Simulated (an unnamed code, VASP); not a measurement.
**Cross-check of Ti (linear Ti chain) between VASP and the unnamed code**

One calculation is typed for both programs; each brings its own data sets. How far apart do they land? The structure shown is the end of the unnamed-code relaxation below.

Program: the unnamed code. Level of theory: plane waves, with VASP 6.6.1 beside it; LDA. Results are calculated unless marked as measured.

## (1) The structure

The cell holds 1 atom: 1 Ti. Its edges and angles: a = 7.500 Å, b = 7.500 Å, c = 2.126 Å, α = 90.0°, β = 90.0°, γ = 90.0°. Vacuum lies along a and b. The structure's axis is c.

Structure file:

```cif
data_structure
_symmetry_space_group_name_H-M 'P 1'
_symmetry_Int_Tables_number 1
_cell_length_a 7.5000
_cell_length_b 7.5000
_cell_length_c 2.1263
_cell_angle_alpha 90.000
_cell_angle_beta 90.000
_cell_angle_gamma 90.000
_cell_volume 119.60
loop_
_atom_site_label
_atom_site_type_symbol
_atom_site_fract_x
_atom_site_fract_y
_atom_site_fract_z
_atom_site_occupancy
Ti1 Ti 0.50000 0.50000 0.00000 1
```

## (2) the unnamed code: relaxation, LDA

The unnamed code runs on its default PAW (the set named soft_2) files.

This run makes the geometry at which the two programs are then compared.

The input, input.yaml:

```yaml
crystal:
  lattice:
    - [7.5, 0.0, 0.0]
    - [0.0, 7.5, 0.0]
    - [0.0, 0.0, 2.976]
  atoms:
    - { symbol: Ti, position: [0.5, 0.5, 0.0], spin: 2.0 }
magnetization:
  spin_polarized: true
kpoints:
  mp_grid: { grid: [1, 1, 27] }
scf:
  occupations: { method: fermi_dirac, width: 0.05 }
hamiltonian:
  xc: lda
relax:
  cell: { fix: [a, b, alpha, beta, gamma] }
  max_steps: 60
```

Launch:

```console
$ dft run input.yaml --threads 4 --pin off --max-ram 8192MiB --backend cpu --events-out ev --progress --plain --runs-dir out
```

Numbers of over 12 decimals in the logs are rounded to 6 here.

The program printed:

```text
Engine: dft, x86_64-unknown-linux-gnu
Pseudopotentials: kind: paw
Pseudopotential: Ti, paw, valence charge 12, recommended cutoff 420 eV (normal), Ti.paw
Functional definition: SPW92
  exchange = slater_x
  correlation = pw_c
Crystal: 1 atoms, lattice volume = 167.400 Å³
Basis set: ecut = 420 eV, 3265 PW (Γ)
Bands: 11, of which v1, the nominal top of the filled ones, is band 6 counted from 1 (5 counted from 0)
Symmetry: 16 space group operations
Space group: P4/mmm (ITA 123), of the structure as read, at distance tolerance 5.5e-5 Å
Magnetic group: BNS 123.339 (UNI 999), of the structure as read, at distance tolerance 5.5e-5 Å
k-points: 14 of 27
Non-local potential: Ti, projectors of the file, l = 0: 3, l = 1: 2, l = 2: 3, l = 3: 1
PAW form: soft (Blöchl's): semilocal exchange-correlation on the pseudo side does not see the compensation charge
PAW frozen core: Ti, regenerated for the run's functional, and the local potential with it (the file was generated under x = pbe(κ = 0.804, μ = 0.219515), c = pbe(β = 0.066725))
PAW one-centre angular grid: Ti, 590 points (default); XC on 64 Gauss nodes
Initial density: superposition of atomic densities (neutral atoms: chi_scale 0, normalization atom)
Starting moments: Σ|m| = 2 μB on 1 of 1 site
Initial wavefunctions: pseudopotential atomic-orbital guess
Functional: x = slater, c = lda
SCF iter   1: F=—  HF=-2445.545401 eV  |F-HF|=—  |Δ(HF+E_count)|=         —  Δρ=1.22e-2 (↑1.22e-2 ↓6.06e-3)  dr2=1.01e0  dr2_m=4.43e-2  M=2.549 μB ∫|m|=2.549 μB  β_m=0.30  ethr=3.10e-3  ⟨swp⟩=5.4  Hψ=1776  notcnv=0
Mixer restart at iter 1: flushing history
preconditioner: auto → LDOS  [metal: Δε(μ)=0.030 eV  Ē_g=2.223 eV  σ=0.050 eV  W_gap=0.15  n_scr=12 (ndim 8)  ℏωp=5.7 eV  f_vac=0.556  D(μ)=5.32/eV (n_scr^D=34)]
spin=Collinear: LDOS preconditioning applied to the charge; magnetization (m = ρ↑ − ρ↓) channel mixes plain (no charge-response kernel on spin).
SCF iter   2: F=—  HF=-2445.628726 eV  |F-HF|=—  |Δ(HF+E_count)|=   8.33e-2  Δρ=8.20e-3 (↑8.20e-3 ↓4.09e-3)  dr2=4.35e-1  dr2_m=2.75e-2  M=2.659 μB ∫|m|=2.659 μB  β_m=0.57  ethr=3.10e-3  ⟨swp⟩=2.2  Hψ=650  notcnv=0  defer=1
SCF iter   3: F=—  HF=-2445.808480 eV  |F-HF|=—  |Δ(HF+E_count)|=   1.80e-1  Δρ=1.95e-3 (↑1.95e-3 ↓1.34e-3)  dr2=8.69e-3  dr2_m=1.52e-3  M=2.820 μB ∫|m|=2.820 μB  β_m=0.70  ethr=3.10e-3  ⟨swp⟩=2.5  Hψ=603  notcnv=0
SCF iter   4: F=—  HF=-2445.826573 eV  |F-HF|=—  |Δ(HF+E_count)|=         —  Δρ=6.53e-4 (↑6.53e-4 ↓5.53e-4)  dr2=7.39e-4  dr2_m=3.04e-4  M=2.878 μB ∫|m|=2.878 μB  β_m=0.70  ethr=7.24e-5  ⟨swp⟩=2.4  Hψ=589  notcnv=0
Mixer restart at iter 4: flushing history
SCF iter   5: F=—  HF=-2445.828124 eV  |F-HF|=—  |Δ(HF+E_count)|=   1.55e-3  Δρ=2.94e-4 (↑2.94e-4 ↓2.34e-4)  dr2=1.68e-4  dr2_m=5.02e-5  M=2.885 μB ∫|m|=2.885 μB  β_m=0.85  ethr=6.16e-6  ⟨swp⟩=1.8  Hψ=372  notcnv=0
SCF iter   6: F=—  HF=-2445.828444 eV  |F-HF|=—  |Δ(HF+E_count)|=   3.20e-4  Δρ=3.62e-5 (↑3.62e-5 ↓3.28e-5)  dr2=2.16e-6  dr2_m=1.19e-6  M=2.888 μB ∫|m|=2.888 μB  β_m=0.93  ethr=1.40e-6  ⟨swp⟩=2.5  Hψ=415  notcnv=0
SCF iter   7: F=—  HF=-2445.828448 eV  |F-HF|=—  |Δ(HF+E_count)|=   3.98e-6  Δρ=5.85e-6 (↑5.59e-6 ↓5.85e-6)  dr2=2.61e-7  dr2_m=1.80e-8  M=2.887 μB ∫|m|=2.887 μB  β_m=0.92  ethr=1.80e-8  ⟨swp⟩=2.5  Hψ=480  notcnv=0
SCF iter   8: F=—  HF=-2445.828448 eV  |F-HF|=—  |Δ(HF+E_count)|=   3.50e-8  Δρ=3.81e-6 (↑3.81e-6 ↓3.06e-6)  dr2=8.61e-8  dr2_m=3.27e-9  M=2.887 μB ∫|m|=2.887 μB  β_m=0.93  ethr=2.18e-9  ⟨swp⟩=2.3  Hψ=465  notcnv=0
SCF iter   9: F=-2445.828448 eV  HF=-2445.828448 eV  |F-HF|=8.72e-9  |Δ(HF+E_count)|=   2.94e-9  Δρ=2.89e-6 (↑2.89e-6 ↓6.07e-7)  dr2=1.06e-8  dr2_m=4.33e-9  M=2.887 μB ∫|m|=2.887 μB  ethr=7.17e-10  ⟨swp⟩=1.5  Hψ=998  notcnv=0
SCF 1 converged in 9 iterations: F = -2445.828448 eV  dr2 = 1.06e-8
  greatest PAW one-centre occupation: 0.999 electrons in one spin orbital (limit 2), on the Ti atom at site 0 (counted from 0), in its partial waves of l = 0
relax step   1: F+E_penalty+E_count = -2445.82844800 eV  Δ(F+E_penalty+E_count) = +0.000e0 eV  max|allowed force component| = 0.000e0 eV/Å  Δτ_max = 0.0000 Å  P = -1.169 GPa  Ω = 167.400 Å³  fix = [a, b, alpha, beta, gamma]  reactions: a -0.328, b -0.328 GPa  (9 SCF iters, dr2 threshold 1.00e-7 eV, accepted)
[...]
relax step   8: F+E_penalty+E_count = -2446.50686720 eV  Δ(F+E_penalty+E_count) = -1.189e-3 eV  max|allowed force component| = 0.000e0 eV/Å  Δτ_max = 0.0000 Å  P = -0.306 GPa  Ω = 119.760 Å³  energy of the carried Pulay correction = +7.165e-4 eV  fix = [a, b, alpha, beta, gamma]  reactions: a -0.430, b -0.430 GPa  (9 SCF iters, dr2 threshold 1.00e-7 eV, accepted)
[...]
relax step   9: F+E_penalty+E_count = -2446.50689813 eV  Δ(F+E_penalty+E_count) = -3.093e-5 eV  max|allowed force component| = 0.000e0 eV/Å  Δτ_max = 0.0000 Å  P = -0.287 GPa  Ω = 119.603 Å³  energy of the carried Pulay correction = +7.191e-4 eV  fix = [a, b, alpha, beta, gamma]  reactions: a -0.430, b -0.430 GPa  (9 SCF iters, dr2 threshold 8.13e-9 eV, accepted)
[...]
relax step  10: F+E_penalty+E_count = -2446.50606050 eV  Δ(F+E_penalty+E_count) = +8.376e-4 eV  max|allowed force component| = 0.000e0 eV/Å  Δτ_max = 0.0000 Å  P = -0.286 GPa  Ω = 119.603 Å³  fix = [a, b, alpha, beta, gamma]  reactions: a -0.430, b -0.430 GPa  stress off target by 2.56e-3 GPa on what of the cell is left free  SCF on the basis re-selected at this cell (its energy is not comparable with the rows above)  (9 SCF iters)
basis re-selected at this cell: Δ(F+E_penalty+E_count) = +8.376e-4 eV, ΔP = +0.001 GPa vs the last step (what re-selecting the basis moved, of the pressure what is left beyond the Pulay correction that the steps carried, after the strain that the cell walked since its last selection, with what the two solves' SCF thresholds leave and, on support functions, any second-order correction that the steps lacked; it is no measure of the basis error at this ecutwfc). The dense FFT grid was sized anew with the basis: this SCF ran on 54×54×15 points, the steps before it on 54×54×20, so part of this shift can come from that change (see relax.cell in the input reference). [rest of the remark cut]
SCF converged after 9 iterations
Magnetization: 0.6709 μB (6.3355 up, 5.6645 down)
Absolute magnetization: 0.6713 μB (∫|ρ↑−ρ↓|, with the PAW one-centre terms)
Spin contamination: 0.0003 ħ² per cell (⟨S²⟩ above its minimum at these occupations)
Per-site moments (μB) at R_I (Å): [(0.358056, 0.877092)]
Free energy (F): -2446.506061 eV
Harris-Foulkes:  -2446.506061 eV  (|F-HF|=1.36e-12)
Internal energy: -2446.484805 eV  (E = F + TS)
E sigma→0 (E₀):  -2446.495433 eV
Entropy (-TS):   -0.021256 eV (-21.256 meV/atom)
Fermi energy:    -1.235933 eV
--- Per-component energies (eV) ---
  E_band       = -325.873731
  E_kinetic    = 276.583511
  E_local      = -2641.082326  (includes V_loc(G=0)·N_el)
  E_nonlocal   = 18.209623
  E_hartree    = 1158.246597
  E_xc         = -94.154839
  E_vxc        = -118.410724  (∫ρ·V_xc dr)
  E_paw        = -1002.791884  (= ΣΔE_a)
  E_vpaw       = -177.667108  (= ΣTr[D̂ρ^β])
  E_aug_tail   = 0.000101  (compensation charges beyond the density's cutoff)
  E_ewald      = -161.821538
  E_core_change = 0.325950  (= ΣΔE_core)
  E_smearing   = -0.021256  (= −TS)
  E_closure    = -0.000000  (closes the sum)
  Σ components = -2446.506061   (vs F -2446.506061, Δ=0.00e0)
--- Forces (eV/Å), atoms counted from 1 ---
  atom   1  Ti     0.00000000    -0.00000000     0.00000000
  max |Σ_I F_I| component: 2.52e-29 eV/Å
--- Stress (GPa, compression-positive) ---
       -0.430249       0.000000       0.000000
        0.000000      -0.430249       0.000000
        0.000000       0.000000       0.002557
  P = ⅓ Tr σ = -0.2860 GPa (-2.860 kbar)
--- Relaxed structure (9 steps of the walk, 9 accepted, 1 SCFs on fresh bases) ---
  F+E_penalty+E_count = -2446.50606050 eV   max|allowed force component| = 0.000e0 eV/Å   (the final SCF, on the basis selected at the relaxed cell)
  cell:  # Å, volume = 119.6034 Å³
    - [7.5, 0.0, 0.0]
    - [0.0, 7.5, 0.0]
    - [0.0, 0.0, 2.126283]
  atoms:
    - { symbol: Ti, position: [0.5, 0.5, 0.0] }
```

It took 31 s on 4 threads of AMD EPYC 7R43 (Zen 3), shared host.

Reading the cycles: dr2 is the Hartree energy of the density residual (eV), the measure of convergence; HF is the Harris–Foulkes estimate of the energy, which meets the free energy F at convergence.

## (3) VASP: single point, LDA

The same cell, functional (in two slightly different forms), mesh and smearing now go to VASP, with its own data sets.

Lines of VASP's logs that name or quote its potential files are left out.

The input, INCAR:

```
SYSTEM = Ti
PREC = Accurate
ENCUT = 500
EDIFF = 1E-06
NELM = 200
ISMEAR = -1
SIGMA = 0.05
LREAL = .FALSE.
ALGO = Normal
GGA = CA
NBANDS = 13
ISPIN = 2
MAGMOM = 0.36
LASPH = .TRUE.
LMAXMIX = 4
LORBIT = 11
LWAVE = .FALSE.
LCHARG = .FALSE.
ISIF = 2
GGA_COMPAT = .FALSE.
```

The input, POSCAR:

```
Ti
1.0
    7.5000000000      0.0000000000      0.0000000000
    0.0000000000      7.5000000000      0.0000000000
    0.0000000000      0.0000000000      2.1262833658
Ti
1
Direct
    0.5000000000      0.5000000000      0.0000000000
```

The input, KPOINTS:

```
Automatic mesh
0
Gamma
1 1 27
0 0 0
```

PAW data sets: Ti_sv (LDA family, release 64).

Launch:

```console
$ mpirun -np 1 vasp_std
```

The program printed:

```text
[banner, memory and clock lines left out]
running    1 mpi-ranks, on    1 nodes
 distrk:  each k-point on    1 cores,    1 groups
 distr:  one band on    1 cores,    1 groups

 POSCAR found type information on POSCAR Ti
 POSCAR found :  1 types and       1 ions
 LDA part: xc-table for (Slater(with rela. corr.)+CA(PZ))
 , standard interpolation
 POSCAR, INCAR and KPOINTS ok, starting setup
 FFT: planning ... GRIDC
 FFT: planning ... GRID_SOFT
 FFT: planning ... GRID
 WAVECAR not read
 entering main loop
       N       E                     dE             d eps       ncg     rms          rms(c)
DAV:   1     0.621233269375E+02    0.62123E+02   -0.63582E+03   928   0.683E+02
DAV:   2     0.377406332138E+01   -0.58349E+02   -0.52285E+02   883   0.180E+02
DAV:   3    -0.477977449285E+01   -0.85538E+01   -0.75680E+01  1317   0.548E+01
DAV:   4    -0.534714662178E+01   -0.56737E+00   -0.56444E+00   858   0.136E+01
DAV:   5    -0.537689690883E+01   -0.29750E-01   -0.29743E-01  1049   0.246E+00    0.827E+00
DAV:   6    -0.482215225160E+01    0.55474E+00   -0.30566E-01   838   0.628E+00    0.430E+00
DAV:   7    -0.473310275462E+01    0.89049E-01   -0.16425E-01   874   0.488E+00    0.149E+00
DAV:   8    -0.473656869891E+01   -0.34659E-02   -0.17110E-02   879   0.129E+00    0.608E-01
DAV:   9    -0.473655208183E+01    0.16617E-04   -0.19080E-03   932   0.376E-01    0.288E-01
DAV:  10    -0.473750500669E+01   -0.95292E-03   -0.78553E-04   942   0.297E-01    0.162E-01
DAV:  11    -0.473812626248E+01   -0.62126E-03   -0.21644E-04   874   0.147E-01    0.150E-01
DAV:  12    -0.473928799076E+01   -0.11617E-02   -0.18773E-04  1009   0.128E-01    0.106E-01
DAV:  13    -0.473994901464E+01   -0.66102E-03   -0.11217E-04  1003   0.831E-02    0.544E-02
DAV:  14    -0.473998103521E+01   -0.32021E-04   -0.17666E-05   881   0.393E-02    0.331E-02
DAV:  15    -0.474002350435E+01   -0.42469E-04   -0.30167E-05   885   0.521E-02    0.168E-02
DAV:  16    -0.474003523795E+01   -0.11734E-04   -0.32049E-06   930   0.116E-02    0.643E-03
DAV:  17    -0.474004275159E+01   -0.75136E-05   -0.20622E-06   799   0.769E-03    0.789E-03
DAV:  18    -0.474004657017E+01   -0.38186E-05   -0.59213E-07   787   0.383E-03    0.581E-03
DAV:  19    -0.474004849151E+01   -0.19213E-05   -0.62472E-07   713   0.574E-03    0.158E-03
DAV:  20    -0.474004880928E+01   -0.31777E-06   -0.39842E-07   696   0.325E-03
   1 F= -.47400488E+01 E0= -.47287490E+01  d E =-.225997E-01  mag=     0.6307
```

OUTCAR, selected parts (step 3):

```text
ion  position               nearest neighbor table
   1  0.500  0.500  0.000-

  LATTYP: Found a simple tetragonal cell.
 ALAT       =     7.5000000000
 C/A-ratio  =     0.2835044488

 Subroutine GETGRP returns: Found 16 space group operations
 (whereof 16 operations were pure point group operations)

The static configuration has the point symmetry D_4h.

 Found     14 irreducible k-points:

   k-points           NKPTS =     14   k-points in BZ     NKDIM =     14   number of bands    NBANDS=     13

   dimension x,y,z NGX =    56 NGY =   56 NGZ =   16
   dimension x,y,z NGXF=   112 NGYF=  112 NGZF=   32

   ENCUT  =  500.0 eV  36.75 Ry    6.06 a.u.  13.67 13.67  3.88*2*pi/ulx,y,z

   NELECT =      12.0000    total number of electrons

 k-points in reciprocal lattice and weights: Automatic mesh
   0.00000000  0.00000000  0.00000000       0.037
   0.00000000  0.00000000  0.03703704       0.074
   0.00000000  0.00000000  0.07407407       0.074
   0.00000000  0.00000000  0.11111111       0.074
   0.00000000  0.00000000  0.14814815       0.074
   0.00000000  0.00000000  0.18518519       0.074
   0.00000000  0.00000000  0.22222222       0.074
   0.00000000  0.00000000  0.25925926       0.074
   0.00000000  0.00000000  0.29629630       0.074
[...]
0.00000000  0.00000000  0.44444444       0.074
   0.00000000  0.00000000  0.48148148       0.074

 average (electrostatic) potential at core
       1 -82.1845

 E-fermi :  -1.9504

 spin component 1
 k-point     1 :       0.0000    0.0000    0.0000
  band No.  band energies     occupation
    ...
      4     -32.2386      1.00000
      5      -4.3413      1.00000
      6      -3.6087      1.00000
      7      -2.2729      0.99842
      8      -2.2206      0.99552
      9      -0.7763      0.00000
     10      -0.7763      0.00000
     11       1.3386      0.00000
     12       2.1843      0.00000
     13       3.1162      0.00000

 k-point     2 :       0.0000    0.0000    0.0370
  band No.  band energies     occupation
    ...
      4     -32.3019      1.00000
      5      -4.2517      1.00000
      6      -3.5413      1.00000
      7      -2.2468      0.99734
      8      -2.1954      0.99260
      9      -0.7704      0.00000
     10      -0.7704      0.00000
     11       1.3829      0.00000
     12       2.2245      0.00000
     13       3.0055      0.00000

 k-point     3 :       0.0000    0.0000    0.0741
  band No.  band energies     occupation
    ...
      4     -32.4868      1.00000
      5      -4.0085      1.00000
      6      -3.3204      1.00000
      7      -2.1695      0.98764
      8      -2.1204      0.96768
      9      -0.7639      0.00000
     10      -0.7639      0.00000
     11       1.5161      0.00000
     12       2.3453      0.00000
     13       2.7512      0.00000

 k-point     4 :       0.0000    0.0000    0.1111
  band No.  band energies     occupation
    ...
      4     -32.7784      1.00000
      5      -3.6802      1.00000
      6      -2.8974      1.00000
      7      -2.0434      0.86531
      8      -1.9982      0.72207
      9      -0.7911      0.00000
     10      -0.7911      0.00000
     11       1.7383      0.00000
     12       2.4771      0.00000
     13       2.4771      0.00000

 k-point     5 :       0.0000    0.0000    0.1481
  band No.  band energies     occupation
    ...
      2     -34.9752      1.00000
      3     -34.9752      1.00000
      4     -33.1550      1.00000
      5      -3.3155      1.00000
      6      -2.2543      0.99771
      7      -1.8731      0.17551
      8      -1.8328      0.08687
      9      -0.9062      0.00000
     10      -0.9062      0.00000
     11       2.0500      0.00000
    ...

 k-point     6 :       0.0000    0.0000    0.1852
  band No.  band energies     occupation
      1     -58.1061      1.00000
      2     -34.9145      1.00000
      3     -34.9145      1.00000
      4     -33.5910      1.00000
      5      -2.9084      1.00000
      6      -1.6648      0.00329
      7      -1.6303      0.00166
      8      -1.4374      0.00004
      9      -1.1528      0.00000
     10      -1.1528      0.00000
    ...

  Total       -0.3325851     -0.3325851      0.2607166      0.0000000     -0.0000000      0.0000000
  in kB       -4.4552251     -4.4552251      3.4924940      0.0000000     -0.0000000      0.0000000
  external PRESSURE =      -1.8059854 kB  Pullay stress =       0.0000000 kB

  energy-cutoff  :      500.00
  volume of cell :      119.60
      direct lattice vectors                 reciprocal lattice vectors
     7.500000000  0.000000000  0.000000000     0.133333333  0.000000000  0.000000000
     0.000000000  7.500000000  0.000000000     0.000000000  0.133333333  0.000000000
     0.000000000  0.000000000  2.126283366     0.000000000  0.000000000  0.470304201

 POSITION                                       TOTAL-FORCE (eV/Angst)
 -----------------------------------------------------------------------------------
      3.75000      3.75000      0.00000         0.000000      0.000000      0.000000
 -----------------------------------------------------------------------------------
    total drift:                                0.000000      0.000000      0.000000

  FREE ENERGIE OF THE ION-ELECTRON SYSTEM (eV)
  ---------------------------------------------------
  free  energy   TOTEN  =        -4.7400488093 eV

  energy  without entropy=       -4.7174491457  energy(sigma->0) =       -4.72874898

 total charge
# of ion       s       p       d       tot
------------------------------------------
    1        2.248   5.975   2.429  10.653

 magnetization (x)
# of ion       s       p       d       tot
------------------------------------------
    1        0.008   0.007   0.425   0.441

[... 6 further parts left out ...]
```

## (4) Differences

Known differences besides the potentials themselves: VASP starts from the moments at which the unnamed code ended; the two LDA forms differ slightly; the cutoff is 420 eV in the unnamed code and 500 eV in VASP; VASP's log shows a relativistic correction to its local exchange, the unnamed code's none; the unnamed code's pressure holds a Pulay correction, VASP's none; site moments are counted in spheres of each program's own size. Total energies have different zeros and are not compared.

Compared:

```csv
quantity,unnamed code,VASP,difference
pressure (GPa),-0.29,-0.18,-0.11
total moment (μB),0.67,0.63,+0.04
moment on Ti1 (μB),0.36,0.44,-0.08
```

## (5) Results

| Property | Result |
| --- | --- |
| difference in total moment (single point, LDA) | 0.040 μB |

The difference in total moment is 0.040 μB (single point, LDA). How closely two codes agree says nothing of how well the functional describes the real material.

[Lines on the potential files, build, host, timing and source positions are cut from VASP's logs without a mark.]

[Logs are printed without paths, hosts, clocks, repeated set-up lines and the standing remarks that a program may print on its own settings, such as how far it seeks lower states.]

[Hosts, paths, dates, database ids (printed as entryN), source tags and the programs' standing remarks are cut or masked in the printed files.]

[VASP runs that did not converge can be left out without a line of their own.]
